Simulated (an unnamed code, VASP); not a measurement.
# Cross-check of H23C11 (amorphous polyisobutylene at 460 K) between VASP and the unnamed code, part 2 of 2

One calculation is typed for both programs; each brings its own data sets. How far apart do they land? Of the first pair: The structure shown is the start of the unnamed-code relaxation below; VASP solves that cell, so the two are compared at the walk's first step.

VASP 6.6.1 and the unnamed code.

So far. Step 3 (VASP: single point, LDA, start cell, pair 1): The run ends at a pressure of 14.12 GPa, with forces up to 1.4 eV/Å. Step 6 (VASP: single point, LDA, relaxed atoms in a fixed cell …): The run ends at a pressure of 1.04 GPa, with forces up to 0.047 eV/Å.

**8. The unnamed code: relaxation, LDA**

Level of this step: the unnamed code beside VASP: Kohn-Sham DFT, plane waves, LDA (unnamed code).

The two programs are compared at the cell with which this relaxation starts, whose forces are those of its first step. The cell compared in this pair holds 1284.63 Å³, against 969.54 Å³ for the pair before.

The structure compared here is the start of the unnamed-code relaxation; VASP solves that cell, so the two are compared at the walk's first step.

input.yaml

```yaml
crystal:
  lattice:
    - [10.87075, 0.0, 0.0]
    - [0.0, 10.87075, 0.0]
    - [0.0, 0.0, 10.87075]
  atoms:
    - { symbol: C, position: [0.93067, 0.71563, 0.88708] }
    - { symbol: C, position: [0.01959, 0.75363, 0.9859] }
    - { symbol: C, position: [0.00133, 0.72321, 0.12007] }
    - { symbol: C, position: [0.88406, 0.78838, 0.16528] }
    - { symbol: C, position: [0.1044, 0.78251, 0.19776] }
    - { symbol: C, position: [0.99025, 0.58536, 0.1639] }
    - { symbol: C, position: [0.07798, 0.49176, 0.11022] }
    - { symbol: C, position: [0.07147, 0.472, 0.9713] }
    - { symbol: C, position: [0.21145, 0.5342, 0.1423] }
    - { symbol: C, position: [0.06498, 0.36554, 0.17238] }
    - { symbol: C, position: [0.95612, 0.28256, 0.19186] }
    - { symbol: C, position: [0.881, 0.2697, 0.07847] }
    - { symbol: C, position: [0.01104, 0.15442, 0.21374] }
    - { symbol: C, position: [0.89005, 0.34016, 0.30924] }
    - { symbol: C, position: [0.75767, 0.298, 0.35234] }
    - { symbol: C, position: [0.65768, 0.3475, 0.26925] }
    - { symbol: C, position: [0.74445, 0.16359, 0.33819] }
    - { symbol: C, position: [0.72028, 0.34622, 0.48001] }
    - { symbol: C, position: [0.80894, 0.32642, 0.59268] }
    - { symbol: C, position: [0.91701, 0.41086, 0.59323] }
    - { symbol: C, position: [0.849, 0.19218, 0.59702] }
    - { symbol: C, position: [0.73825, 0.35268, 0.71061] }
    - { symbol: H, position: [0.96615, 0.72753, 0.79216] }
    - { symbol: H, position: [0.84236, 0.77757, 0.88795] }
    - { symbol: H, position: [0.90097, 0.62038, 0.9027] }
    - { symbol: H, position: [0.01696, 0.85496, 0.98249] }
    - { symbol: H, position: [0.11115, 0.72419, 0.9566] }
    - { symbol: H, position: [0.88134, 0.77276, 0.27105] }
    - { symbol: H, position: [0.80768, 0.74879, 0.1213] }
    - { symbol: H, position: [0.89184, 0.89228, 0.15443] }
[... 100 atom lines left out ...]
    - { symbol: H, position: [0.78396, 0.72509, 0.63313] }
    - { symbol: H, position: [0.78528, 0.65731, 0.50434] }
    - { symbol: H, position: [0.85879, 0.80702, 0.51865] }
    - { symbol: H, position: [0.65065, 0.86495, 0.7392] }
    - { symbol: H, position: [0.61543, 0.97667, 0.63351] }
    - { symbol: H, position: [0.76218, 0.94176, 0.6597] }
kpoints:
  mp_grid: { grid: [1, 1, 1] }
hamiltonian:
  xc: lda
scf:
  occupations: { method: fixed }
output:
  forces: true
relax:
  f_tol: 0.05
  max_steps: 150
  cell: {}
```

The run is started by

```bash
$ dft run input.yaml --threads 4 --pin off --max-ram 8192MiB --backend cpu --events-out ev --progress --plain --runs-dir out
```

Numbers of over 12 decimals in the logs are rounded to 6 here.

Log:

```text
[...]
Crystal: 136 atoms, lattice volume = 1284.631 Å³
Basis set: ecut = 420 eV, 25173 PW (Γ)
Bands: 270, of which v1, the nominal top of the filled ones, is band 134 counted from 1 (133 counted from 0)
Symmetry: 1 space group operations
[...]
k-points: 1
[...]
SCF iter   1: F=—  HF=-12138.435908 eV  |F-HF|=—  |Δ(HF+E_count)|=         —  Δρ=8.66e-3  dr2=6.42e-1  ethr=1.77e-3  ⟨swp⟩=5.0  Hψ=852  notcnv=0  defer=134
[...]
- { symbol: C, position: [0.259593, 0.115679, 0.765347] }
    - { symbol: C, position: [0.151132, 0.102698, 0.860450] }
[...]
- { symbol: C, position: [0.633672, 0.807250, 0.531229] }
    - { symbol: C, position: [0.600213, 0.832758, 0.387200] }
    - { symbol: C, position: [0.767015, 0.749512, 0.543319] }
    - { symbol: C, position: [0.649284, 0.935454, 0.603428] }
[...]
- { symbol: H, position: [0.842881, 0.817896, 0.505403] }
    - { symbol: H, position: [0.670210, 0.919507, 0.709324] }
    - { symbol: H, position: [0.562872, 0.994076, 0.591174] }
    - { symbol: H, position: [0.732722, 0.993993, 0.566025] }
```

The job ended after 2.7 min (4 threads of Intel Xeon Platinum 8259CL at 2.50GHz (Skylake/Cascade Lake), shared host; peak memory 1.2 GiB).

**9. VASP: single point, LDA, start cell, pair 3**

The same cell, functional (in two slightly different forms) and mesh now go to VASP, with its own data sets.

INCAR

```
SYSTEM = H23C11
PREC = Accurate
ENCUT = 520
EDIFF = 1E-06
NELM = 120
ISMEAR = 0
SIGMA = 0.01
LREAL = Auto
ALGO = Normal
GGA = PW92
NBANDS = 240
LORBIT = 11
LWAVE = .FALSE.
LCHARG = .FALSE.
ISIF = 2
LASPH = .TRUE.
GGA_COMPAT = .FALSE.
EFERMI = MIDGAP
NCORE = 4
```

POSCAR

```
H23C11
1.0
   10.8707500000      0.0000000000      0.0000000000
    0.0000000000     10.8707500000      0.0000000000
    0.0000000000      0.0000000000     10.8707500000
C H
44 92
Direct
    0.9306717568      0.7156267967      0.8870777085
    0.0195938643      0.7536278546      0.9859025366
    0.0013338546      0.7232067705      0.1200745119
    0.8840604374      0.7883816664      0.1652783847
    0.1043994205      0.7825127061      0.1977600442
    0.9902536624      0.5853597958      0.1638985351
    0.0779799002      0.4917599982      0.1102223858
    0.0714670101      0.4720005519      0.9713037279
    0.2114481522      0.5342041717      0.1422992894
    0.0649817170      0.3655405561      0.1723800106
    0.9561161833      0.2825564014      0.1918634869
    0.8809971713      0.2696962031      0.0784674470
    0.0110387968      0.1544235678      0.2137387025
    0.8900489847      0.3401605225      0.3092426925
    0.7576662144      0.2980015178      0.3523399949
    0.6576823126      0.3475013224      0.2692454522
    0.7444472552      0.1635857692      0.3381919371
    0.7202814893      0.3462226617      0.4800128786
    0.8089414254      0.3264172205      0.5926821976
    0.9170112458      0.4108640158      0.5932341375
    0.8490030587      0.1921762528      0.5970241244
    0.7382471311      0.3526803578      0.7106133431
    0.6304440816      0.9962974036      0.9580019778
    0.5703378332      0.1238920958      0.9542487869
    0.4269806591      0.1350780765      0.9571188740
    0.3986017524      0.2740473288      0.9919186809
    0.3798541959      0.0542372881      0.0630131316
    0.3920980613      0.0915208242      0.8221971805
    0.2674424488      0.1207276407      0.7630936228
    0.1743945910      0.0850815261      0.8562242716
[... 100 atom lines left out ...]
    0.7839569487      0.7250925649      0.6331301888
    0.7852816043      0.6573143527      0.5043442265
    0.8587907918      0.8070188349      0.5186486673
    0.6506542787      0.8649541200      0.7392038268
    0.6154313180      0.9766667433      0.6335073477
    0.7621829221      0.9417565485      0.6596968930
```

KPOINTS

```
Automatic mesh
0
Gamma
1 1 1
0 0 0
```

The projector-augmented-wave data sets are C and H (LDA family, release 64).

The run is started by

```bash
$ mpirun -np 16 vasp_gam
```

Log:

```text
[... set-up lines as in an earlier step ...]
 entering main loop
       N       E                     dE             d eps       ncg     rms          rms(c)
DAV:   1     0.151459164615E+04    0.15146E+04   -0.12917E+05   488   0.100E+03
DAV:   2    -0.650298400862E+03   -0.21649E+04   -0.20297E+04   600   0.237E+02
DAV:   3    -0.861830247869E+03   -0.21153E+03   -0.20955E+03   624   0.735E+01
DAV:   4    -0.867608598782E+03   -0.57784E+01   -0.57633E+01   616   0.142E+01
[...]
DAV:  19    -0.776464014866E+03   -0.25350E-05   -0.37329E-06   560   0.465E-03    0.192E-03
DAV:  20    -0.776464016426E+03   -0.15593E-05   -0.85248E-07   448   0.229E-03    0.130E-03
DAV:  21    -0.776464016658E+03   -0.23258E-06   -0.27006E-07   464   0.128E-03
   1 F= -.77646402E+03 E0= -.77646402E+03  d E =0.000000E+00
```

Parts of OUTCAR (step 9):

```text
  FREE ENERGIE OF THE ION-ELECTRON SYSTEM (eV)
  ---------------------------------------------------
  free  energy   TOTEN  =      -776.4640166581 eV

  energy  without entropy=     -776.4640166581  energy(sigma->0) =     -776.46401666
```

The run ends at a pressure of 1.15 GPa, with forces up to 4.9 eV/Å.

**10. Side by side**

Forces on 10 of the 136 atoms, those with the largest forces and the largest differences (eV/Å; atoms numbered as in POSCAR):

```
atom         unnamed x, y, z            VASP x, y, z
  C4     2.115, 0.745, 2.285     2.100, 0.741, 2.280
 C12    -3.373, 1.041, 0.423    -3.364, 1.043, 0.417
 C14  -1.468, -2.981, -0.118  -1.467, -2.971, -0.129
 C20    2.007, 1.431, -1.029    2.006, 1.431, -1.031
 C23    -3.845, 1.132, 2.936    -3.821, 1.132, 2.913
 H64    -0.193, 0.360, 0.527    -0.177, 0.361, 0.558
 H75    -0.217, 0.283, 1.109    -0.215, 0.270, 1.078
 H93   2.769, -0.011, -0.693   2.778, -0.012, -0.694
H123  -3.043, -0.460, -0.466  -3.060, -0.460, -0.471
H130     0.406, 0.522, 0.593     0.393, 0.501, 0.569
```

The forces differ by 15 meV/Å r.m.s., which is 1.6 % of the r.m.s. force of 0.902 eV/Å (both taken over all components).

**11. Results**

| Property | Result |
| --- | --- |
| r.m.s. force difference (single point, LDA, start cell, pair 1) | 2.1 % of the r.m.s. force |
| r.m.s. force difference (single point, LDA, relaxed atoms in a fixed cell, pair 2) | 12 meV/Å |
| r.m.s. force difference (single point, LDA, start cell, pair 3) | 1.6 % of the r.m.s. force |

**Reading.** The r.m.s. force difference is 12 meV/Å (single point, LDA, relaxed atoms in a fixed cell, pair 2), at about the 12 meV/Å picked in this series as the mark of a large difference. What causes the difference of the single point, LDA, relaxed atoms in a fixed cell, pair 2 pair stays open here. 1 further pair of this series is not shown here. Such differences can come from data sets, numerical settings and the points named under the comparisons, not from the functional's error against experiment.

[Lines on the potential files, build, host, timing and source positions are cut from VASP's logs without a mark.]

[Logs are printed without paths, hosts, clocks, repeated set-up lines and the standing remarks that a program may print on its own settings, such as how far it seeks lower states.]

[Hosts, paths, dates, database ids (printed as entryN), source tags and the programs' standing remarks are cut or masked in the printed files.]

[VASP runs that did not converge can be left out without a line of their own.]
